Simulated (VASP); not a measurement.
Computed with PBE GGA, VASP's PBE PAW potentials (set 64) (plane waves; VASP 6.6.1).

The input files of a VASP run:

File KPOINTS:
```
Regular mesh
0
G
 9 9 9
```

### INCAR
```
! general
SYSTEM   =  Yb
PREC     =  Accurate
ENCUT    =  400   ! plane-wave cut-off (eV)
LREAL    =  .FALSE.
LASPH    =  .TRUE.   ! aspherical one-centre terms

! electronic loop
EDIFF    =  1E-6   ! SCF stop (eV)
NELM     =  100   ! most electronic steps
ALGO     =  Normal   ! blocked Davidson
LMAXMIX  =  6   ! l cut-off of mixed one-centre charges

! smearing
ISMEAR   =  1
SIGMA    =  0.1   ! width (eV)

! functional
GGA      =  PE

! ions
ISIF     =  2   ! forces and stress, cell fixed

! output
LWAVE    =  .FALSE.
LCHARG   =  .FALSE.
```

POSCAR:
```
Yb
1
    0.0000000000     2.7400000000     2.7400000000
    2.7400000000     0.0000000000     2.7400000000
    2.7400000000     2.7400000000     0.0000000000
Yb
1
Direct
  0.0000000000   0.0000000000   0.0000000000
```

POTCAR, in this order: Yb_2 (PBE.64 set). Program: vasp_std.

Output

OUTCAR:
```
 ion  position               nearest neighbor table
   1  0.000  0.000  0.000-
  LATTYP: Found a face centered cubic cell.
 ALAT       =     5.4800000000
 Subroutine PRICEL returns:
 Original cell was already a primitive cell.
 Subroutine GETGRP returns: Found 48 space group operations
The static configuration has the point symmetry O_h .
The dynamic configuration has the point symmetry O_h .
 Subroutine INISYM returns: Found 48 space group operations
 Subroutine IBZKPT returns following result:
 Found     35 irreducible k-points:

 Following reciprocal coordinates:
            Coordinates               Weight
  0.000000  0.000000  0.000000      1.000000
  0.111111  0.000000  0.000000      8.000000
  0.222222  0.000000  0.000000      8.000000
  0.333333  0.000000  0.000000      8.000000
  0.444444  0.000000  0.000000      8.000000
  0.111111  0.111111  0.000000      6.000000
  0.222222  0.111111  0.000000     24.000000
  0.333333  0.111111  0.000000     24.000000
  0.444444  0.111111  0.000000     24.000000
 -0.444444  0.111111  0.000000     24.000000
 -0.333333  0.111111  0.000000     24.000000
 -0.222222  0.111111  0.000000     24.000000
 -0.111111  0.111111  0.000000     12.000000
  0.222222  0.222222  0.000000      6.000000
  0.333333  0.222222  0.000000     24.000000
  0.444444  0.222222  0.000000     24.000000
 -0.444444  0.222222  0.000000     24.000000
 -0.333333  0.222222  0.000000     24.000000
 -0.222222  0.222222  0.000000     12.000000
  0.333333  0.333333  0.000000      6.000000
  0.444444  0.333333  0.000000     24.000000
 -0.444444  0.333333  0.000000     24.000000
 -0.333333  0.333333  0.000000     12.000000
  0.444444  0.444444  0.000000      6.000000
 -0.444444  0.444444  0.000000     12.000000
...
```

**OSZICAR**
```
       N       E                     dE             d eps       ncg     rms          rms(c)
DAV:   1     0.196400913575E+01    0.19640E+01   -0.39733E+03   592   0.705E+02
DAV:   2    -0.142357255314E+01   -0.33876E+01   -0.33366E+01   672   0.434E+01
DAV:   3    -0.144867522914E+01   -0.25103E-01   -0.25061E-01   832   0.429E+00
DAV:   4    -0.144874138522E+01   -0.66156E-04   -0.66155E-04   712   0.165E-01
DAV:   5    -0.144874175253E+01   -0.36730E-06   -0.36723E-06   848   0.932E-03    0.744E+00
DAV:   6    -0.145721059600E+01   -0.84688E-02   -0.11489E-03   664   0.314E-01    0.447E+00
DAV:   7    -0.146212784547E+01   -0.49172E-02   -0.24894E-03   680   0.488E-01    0.513E-02
DAV:   8    -0.146214362943E+01   -0.15784E-04   -0.56627E-05   640   0.730E-02    0.134E-02
DAV:   9    -0.146214666210E+01   -0.30327E-05   -0.64063E-06   808   0.253E-02    0.340E-03
DAV:  10    -0.146214568547E+01    0.97663E-06   -0.23579E-06   616   0.121E-02
   1 F= -.14621457E+01 E0= -.14627725E+01  d E =0.188035E-02
```

OUTCAR:
```
------------------------ aborting loop because EDIFF is reached ----------------------------------------
  FORCE on cell =-STRESS in cart. coord.  units (eV):
  Direction    XX          YY          ZZ          XY          YZ          ZX
  --------------------------------------------------------------------------------------
  Total       -0.1069230     -0.1069230     -0.1069230     -0.0000000     -0.0000000      0.0000000
  in kB       -4.1638989     -4.1638989     -4.1638989     -0.0000000     -0.0000000      0.0000000
  external PRESSURE =      -4.1638989 kB  Pullay stress =       0.0000000 kB
  volume of cell :       41.14
      direct lattice vectors                 reciprocal lattice vectors
     0.000000000  2.740000000  2.740000000    -0.182481752  0.182481752  0.182481752
     2.740000000  0.000000000  2.740000000     0.182481752 -0.182481752  0.182481752
     2.740000000  2.740000000  0.000000000     0.182481752  0.182481752 -0.182481752
 POSITION                                       TOTAL-FORCE (eV/Angst)
 -----------------------------------------------------------------------------------
      0.00000      0.00000      0.00000        -0.000000     -0.000000     -0.000000
 -----------------------------------------------------------------------------------
    total drift:                               -0.000000      0.000000     -0.000000
  FREE ENERGIE OF THE ION-ELECTRON SYSTEM (eV)
  ---------------------------------------------------
  free  energy   TOTEN  =        -1.4621456855 eV

  energy  without entropy=       -1.4640260392  energy(sigma->0) =       -1.46277247
```
(Selected blocks of OUTCAR.)

The 4f electrons are frozen in the core of the lanthanide potential, so the filled 4f levels of divalent Yb are missing from the bands. A filled 4f shell carries no moment.

The crystal is elemental Yb, a metal, in the fcc structure. The cell was not relaxed at this level.
